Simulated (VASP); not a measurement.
Consider the following.

```xyz
2
Lattice="1.4900 -2.5808 0.0000 1.4900 2.5808 0.0000 0.0000 0.0000 5.6200" Properties=species:S:1:pos:R:3 pbc="T T T"
Cd     1.4900     0.8603     1.4050
Cd     1.4900    -0.8603     4.2150
```

Calculation: SCAN meta-GGA, VASP's PBE PAW potentials (set 64) (plane waves; VASP 6.6.1). Numerical set-up: 520 eV cut-off, 13×13×6 Γ-centred mesh, first-order Methfessel-Paxton smearing of 0.10 eV, potentials Cd.

Problem. The ions, cell shape and volume are relaxed. Predict the relaxed structure.

Solution. 
```xyz
2
Lattice="1.4844 -2.5710 0.0000 1.4844 2.5710 0.0000 0.0000 0.0000 5.5850" Properties=species:S:1:pos:R:3 pbc="T T T"
Cd     1.4844     0.8570     1.3963
Cd     1.4844    -0.8570     4.1888
```
Space group P6_3/mmc (194), at a tolerance of 0.03 Å.

Problem. How do energy and volume change from the first to the last step?

Solution. The volume changes by -1.4 %, in 6 ionic steps. The energy (σ→0) changes by less than 1 meV/atom, which is too little to resolve here: numerical noise is of similar size, and the energies don't follow the pressures from step to step.

```
step  E(σ→0) (eV)  max force (eV/Å)  pressure (GPa)  volume (Å³)
----  -----------  ----------------  --------------  -----------
1        -60.8142             0.000           -0.81        43.22
2        -60.8143             0.000            0.26        42.54
3        -60.8148             0.000           -0.38        42.94
4        -60.8147             0.000           -0.02        42.72
5        -60.8148             0.000           -0.01        42.69
6        -60.8148             0.000            0.01        42.63
```

The compound is Cd in the hcp structure. This run relaxes it. Symmetry was kept, so distortions that lower it aren't found.
